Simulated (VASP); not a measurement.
These are G0W0 on PBE orbitals, VASP's PBE PAW potentials (set 64) (plane waves; VASP) values and carry that method's errors.

A VASP calculation is set up with these files.

**KPOINTS**
```
kpoints
0
Gamma
 6 6 6
0 0 0
```

**INCAR**
```
SYSTEM = PbTe
PREC = Normal
ENCUT = 500
ALGO = EVGW0
LREAL = .FALSE.
LASPH = .TRUE.
ISMEAR = 0
SIGMA = 0.01
GGA = PE
LWAVE = .TRUE.
LCHARG = .FALSE.
NBANDS = 128
ENCUTGW = 180
NELMGW = 1
NOMEGA = 64
NBANDSGW = 21
LSPECTRALGW = .TRUE.
```

### POSCAR
```
PbTe
1
    0.0000000000     3.2300000000     3.2300000000
    3.2300000000     0.0000000000     3.2300000000
    3.2300000000     3.2300000000     0.0000000000
Te Pb
1 1
Direct
  0.5000000000   0.5000000000   0.5000000000
  0.0000000000   0.0000000000   0.0000000000
```

POTCAR, in this order: Te_GW Pb_d_GW (PBE.64 set). Program: vasp_std. Read from the step before: W*.

The resulting files:

**OSZICAR**
```
energies w=
    0.000    0.000    1.463    0.000    2.924    0.000    4.378    0.000
    5.824    0.000    7.258    0.000    8.680    0.000   10.086    0.000
   11.477    0.000   12.850    0.000   14.205    0.000   15.542    0.000
   16.862    0.000   18.165    0.000   19.452    0.000   20.723    0.000
   21.981    0.000   23.226    0.000   24.461    0.000   25.688    0.000
   26.908    0.000   28.123    0.000   29.336    0.000   30.549    0.000
   31.765    0.000   32.986    0.000   34.215    0.000   35.456    0.000
   36.710    0.000   37.982    0.000   39.276    0.000   40.594    0.000
   41.941    0.000   43.323    0.000   44.742    0.000   46.207    0.000
   47.721    0.000   49.292    0.000   50.929    0.000   52.638    0.000
   54.430    0.000   56.316    0.000   58.309    0.000   60.423    0.000
   62.674    0.000   65.084    0.000   67.674    0.000   70.473    0.000
   73.512    0.000   76.833    0.000   80.481    0.000   84.516    0.000
   89.009    0.000   94.053    0.000   99.761    0.000  106.282    0.000
  113.810    0.000  122.602    0.000  133.014    0.000  145.537    0.000
  160.887    0.000  180.135    0.000  204.963    0.000  238.176    0.000
NQ=   1    0.0000    0.0000    0.0000,
 performed        642000 updates of chi_q(r,r)
NQ=   2    0.1667    0.0000    0.0000,
 performed       1778000 updates of chi_q(r,r)
NQ=   3    0.3333    0.0000    0.0000,
 performed       2914000 updates of chi_q(r,r)
NQ=   4    0.5000    0.0000    0.0000,
 performed       3781000 updates of chi_q(r,r)
NQ=   5    0.1667    0.1667    0.0000,
 performed       4793000 updates of chi_q(r,r)
NQ=   6    0.3333    0.1667    0.0000,
 performed       6381000 updates of chi_q(r,r)
NQ=   7    0.5000    0.1667    0.0000,
 performed       7969000 updates of chi_q(r,r)
NQ=   8   -0.3333    0.1667    0.0000,
 performed       9557000 updates of chi_q(r,r)
NQ=   9   -0.1667    0.1667    0.0000,
 performed      10865000 updates of chi_q(r,r)
NQ=  10    0.3333    0.3333    0.0000,
 performed      11877000 updates of chi_q(r,r)
NQ=  11    0.5000    0.3333    0.0000,
 performed      13465000 updates of chi_q(r,r)
NQ=  12   -0.3333    0.3333    0.0000,
 performed      14773000 updates of chi_q(r,r)
NQ=  13    0.5000    0.5000    0.0000,
 performed      15576000 updates of chi_q(r,r)
NQ=  14    0.5000    0.3333    0.1667,
 performed      17174000 updates of chi_q(r,r)
NQ=  15   -0.3333    0.3333    0.1667,
 performed      18633000 updates of chi_q(r,r)
NQ=  16   -0.3333    0.5000    0.1667,
 performed      19941000 updates of chi_q(r,r)
 resolving degeneracies of screened two electron integrals
```

### OUTCAR
```


 k-point   1 :       0.0000    0.0000    0.0000
  band No.  KS-energies  QP-energies   sigma(KS)   V_xc(KS)     V^pw_x(r,r')   Z            occupation Imag(sigma)

      1    -135.3256    -160.5104     -28.4653       5.4476     -36.1571       0.7426       2.0000       1.0923
      2     -12.6327     -20.6419     -20.3723      -9.8812     -25.3088       0.7634       2.0000       1.0180
      3     -12.6327     -20.6419     -20.3723      -9.8812     -25.3088       0.7634       2.0000       1.0180
      4     -12.6235     -20.6026     -20.3494      -9.8495     -25.2345       0.7599       2.0000       0.9940
      5     -12.6235     -20.6026     -20.3494      -9.8495     -25.2345       0.7599       2.0000       0.9940
      6     -12.6235     -20.6026     -20.3494      -9.8495     -25.2345       0.7599       2.0000       0.9940
      7      -7.9809      -9.1949     -12.2461     -10.6570     -17.3518       0.7639       2.0000       2.0271
      8      -1.5494      -2.7168     -13.5187     -12.0448     -15.2603       0.7920       2.0000       0.7226
      9       2.6971       2.0246     -11.2586     -10.4010     -12.5608       0.7841       2.0000       0.4814
     10       2.6971       2.0246     -11.2586     -10.4010     -12.5608       0.7841       2.0000       0.4814
     11       2.6971       2.0246     -11.2586     -10.4010     -12.5608       0.7841       2.0000       0.4814
     12       8.1257       8.2129      -9.6803      -9.7891      -5.7924       0.8026       0.0000      -0.6938
     13       8.1257       8.2129      -9.6803      -9.7891      -5.7924       0.8026       0.0000      -0.6938
     14       8.1257       8.2129      -9.6803      -9.7891      -5.7924       0.8026       0.0000      -0.6938
     15       9.8685       9.8798      -7.8267      -7.8406      -3.9022       0.8097       0.0000      -0.6197
     16       9.8685       9.8798      -7.8267      -7.8406      -3.9022       0.8097       0.0000      -0.6197
     17       9.8685       9.8798      -7.8267      -7.8406      -3.9022       0.8097       0.0000      -0.6197
     18      11.4093      11.5954      -6.2154      -6.4431      -1.8047       0.8171       0.0000      -0.7583
     19      11.6549      11.8240      -7.7690      -7.9745      -3.4876       0.8230       0.0000      -0.7584
     20      12.1077      12.1839      -8.7374      -8.8309      -4.4876       0.8146       0.0000      -0.7836
     21      12.1077      12.1839      -8.7374      -8.8309      -4.4876       0.8146       0.0000      -0.7836

 k-point   2 :       0.1667    0.0000    0.0000
  band No.  KS-energies  QP-energies   sigma(KS)   V_xc(KS)     V^pw_x(r,r')   Z            occupation Imag(sigma)

      1    -135.3258    -160.3808     -28.4653       5.4461     -36.1572       0.7388       2.0000       1.0923
      2     -12.6361     -20.6372     -20.3670      -9.8800     -25.3040       0.7630       2.0000       1.0216
      3     -12.6361     -20.6372     -20.3670      -9.8800     -25.3040       0.7630       2.0000       1.0216
      4     -12.6228     -20.6073     -20.3498      -9.8495     -25.2351       0.7604       2.0000       0.9946
      5     -12.6195     -20.6134     -20.3574      -9.8522     -25.2436       0.7610       2.0000       0.9939
      6     -12.6195     -20.6134     -20.3574      -9.8522     -25.2436       0.7610       2.0000       0.9939
      7      -7.7441      -8.9280     -12.2579     -10.7055     -17.2896       0.7626       2.0000       1.9824
      8      -2.2813      -3.5164     -13.2453     -11.6794     -15.4563       0.7887       2.0000       0.8661
      9       2.7693       2.0895     -11.2296     -10.3639     -12.4583       0.7852       2.0000       0.4608
     10       2.7693       2.0895     -11.2296     -10.3639     -12.4583       0.7852       2.0000       0.4608
     11       3.0898       2.4128     -11.3656     -10.5086     -12.2314       0.7900       2.0000       0.3926
     12       6.9468       6.9830      -9.2589      -9.3039      -5.8116       0.8040       0.0000      -0.5281
     13       7.1894       7.1726      -9.5698      -9.5489      -6.1231       0.8031       0.0000      -0.5529
     14       7.1894       7.1726      -9.5698      -9.5489      -6.1231       0.8031       0.0000      -0.5529
     15       9.7181       9.7609      -7.4798      -7.5325      -3.4723       0.8118       0.0000      -0.6458
     16      10.3796      10.4370      -7.8861      -7.9570      -3.8326       0.8102       0.0000      -0.6635
     17      10.3796      10.4370      -7.8861      -7.9570      -3.8326       0.8102       0.0000      -0.6635
     18      13.0626      13.3208      -7.2517      -7.5671      -2.7001       0.8189       0.0000      -0.8860
     19      13.3944      13.6336      -7.7043      -7.9951      -3.1169       0.8225       0.0000      -0.9415
     20      13.5003      13.7234      -8.7970      -9.0699      -4.1917       0.8177       0.0000      -0.9633
     21      13.5003      13.7234      -8.7970      -9.0699      -4.1917       0.8177       0.0000      -0.9633

 k-point   3 :       0.3333    0.0000    0.0000
  band No.  KS-energies  QP-energies   sigma(KS)   V_xc(KS)     V^pw_x(r,r')   Z            occupation Imag(sigma)

      1    -135.3257    -160.5087     -28.4653       5.4471     -36.1572       0.7426       2.0000       1.0923
      2     -12.6440     -20.6320     -20.3551      -9.8779     -25.2945       0.7624       2.0000       1.0295
      3     -12.6440     -20.6320     -20.3551      -9.8779     -25.2945       0.7624       2.0000       1.0295
      4     -12.6216     -20.6108     -20.3496      -9.8493     -25.2354       0.7609       2.0000       0.9960
      5     -12.6105     -20.6176     -20.3741      -9.8570     -25.2612       0.7613       2.0000       0.9932
      6     -12.6105     -20.6176     -20.3741      -9.8570     -25.2612       0.7613       2.0000       0.9932
      7      -7.0974      -8.1644     -12.2765     -10.8716     -17.1389       0.7594       2.0000       1.8739
      8      -3.6826      -5.1092     -12.9621     -11.1467     -15.8323       0.7858       2.0000       1.1083
      9       2.9845       2.2952     -11.2069     -10.3301     -12.2853       0.7861       2.0000       0.4178
     10       2.9845       2.2952     -11.2069     -10.3301     -12.2853       0.7861       2.0000       0.4178
     11       3.6690       2.9883     -11.2679     -10.4141     -11.5374       0.7972       2.0000       0.2744
     12       5.5080       5.4622      -9.1609      -9.1041      -6.2874       0.8069       0.0000      -0.3764
     13       5.8976       5.7678      -9.5189      -9.3577      -6.6106       0.8049       0.0000      -0.4118
     14       5.8976       5.7678      -9.5189      -9.3577      -6.6106       0.8049       0.0000      -0.4118
     15      10.6659      10.8045      -7.5973      -7.7677      -3.3789       0.8127       0.0000      -0.7321
     16      11.7528      11.9457      -7.9577      -8.1959      -3.6113       0.8099       0.0000      -0.7715
     17      11.7528      11.9457      -7.9577      -8.1959      -3.6113       0.8099       0.0000      -0.7715
     18      15.0689      15.4089      -8.1230      -8.5334      -3.3145       0.8284       0.0000      -1.1676
     19      16.1029      16.5690      -8.5237      -9.0896      -3.5095       0.8237       0.0000      -1.2159
     20      16.1029      16.5690      -8.5237      -9.0896      -3.5095       0.8237       0.0000      -1.2159
     21      16.5820      17.0656      -7.3005      -7.8900      -2.3840       0.8204       0.0000      -1.1016

 k-point   4 :       0.5000    0.0000    0.0000
  band No.  KS-energies  QP-energies   sigma(KS)   V_xc(KS)     V^pw_x(r,r')   Z            occupation Imag(sigma)

      1    -135.3257    -160.5003     -28.4653       5.4469     -36.1572       0.7423       2.0000       1.0923
      2     -12.6481     -20.6314     -20.3493      -9.8772     -25.2907       0.7623       2.0000       1.0338
      3     -12.6481     -20.6314     -20.3493      -9.8772     -25.2907       0.7623       2.0000       1.0338
      4     -12.6212     -20.6098     -20.3493      -9.8491     -25.2355       0.7608       2.0000       0.9969
      5     -12.6059     -20.6266     -20.3822      -9.8590     -25.2690       0.7622       2.0000       0.9926
      6     -12.6059     -20.6266     -20.3822      -9.8590     -25.2690       0.7622       2.0000       0.9926
      7      -6.5426      -7.4025     -12.2464     -11.1036     -17.0622       0.7525       2.0000       1.8042
      8      -4.5490      -6.2268     -12.9114     -10.7863     -16.0064       0.7896       2.0000       1.2271
      9       3.1589       2.4614     -11.2535     -10.3673     -12.2969       0.7871       2.0000       0.4046
     10       3.1589       2.4614     -11.2535     -10.3673     -12.2969       0.7871       2.0000       0.4046
     11       4.0499       3.3022     -11.5449     -10.6075     -11.7496       0.7976       2.0000       0.2685
     12       4.7803       4.7649      -8.7766      -8.7576      -5.9911       0.8084       0.0000      -0.3580
     13       5.3157       5.1472      -9.4539      -9.2449      -6.7182       0.8063       0.0000      -0.3703
     14       5.3157       5.1472      -9.4539      -9.2449      -6.7182       0.8063       0.0000      -0.3703
     15      12.4402      12.6545      -7.6290      -7.8927      -3.0465       0.8129       0.0000      -0.9074
     16      13.3364      13.6681      -8.1810      -8.5859      -3.6426       0.8193       0.0000      -0.9415
     17      13.3857      13.8354      -8.1017      -8.6561      -3.5057       0.8112       0.0000      -0.8779
     18      13.3857      13.8354      -8.1017      -8.6561      -3.5057       0.8112       0.0000      -0.8779
     19      14.5903      14.7868      -7.8200      -8.0605      -2.9607       0.8171       0.0000      -1.0454
     20      14.5903      14.7868      -7.8200      -8.0605      -2.9607       0.8171       0.0000      -1.0454
     21      18.9686      19.7681      -8.7746      -9.7387      -3.5058       0.8292       0.0000      -1.4287

 k-point   5 :       0.1667    0.1667    0.0000
  band No.  KS-energies  QP-energies   sigma(KS)   V_xc(KS)     V^pw_x(r,r')   Z            occupation Imag(sigma)

      1    -135.3258    -160.4637     -28.4653       5.4464     -36.1572       0.7413       2.0000       1.0923
      2     -12.6444     -20.6254     -20.3523      -9.8817     -25.2977       0.7622       2.0000       1.0306
      3     -12.6299     -20.6424     -20.3769      -9.8821     -25.3132       0.7635       2.0000       1.0179
      4     -12.6260     -20.6013     -20.3445      -9.8484     -25.2303       0.7598       2.0000       0.9950
      5     -12.6173     -20.6157     -20.3597      -9.8516     -25.2437       0.7612       2.0000       0.9930
...
```
(Selected blocks of OUTCAR.)

The mesh is coarse and the basis finite, so the quasiparticle values are not converged. VASP warned that its frequency grid is unfit for quasiparticle energies.

The compound is PbTe in the rock salt structure. The cell was not relaxed at this level. Spin–orbit coupling is off. It is strong in Pb and narrows the gap at L a good deal, so the gap here is far too wide to stand for the real crystal's. The shifts of about 8 eV in the Pb 5d levels (bands 2 to 6) and the still larger one in the deep band 1 shouldn't be read as physical either.
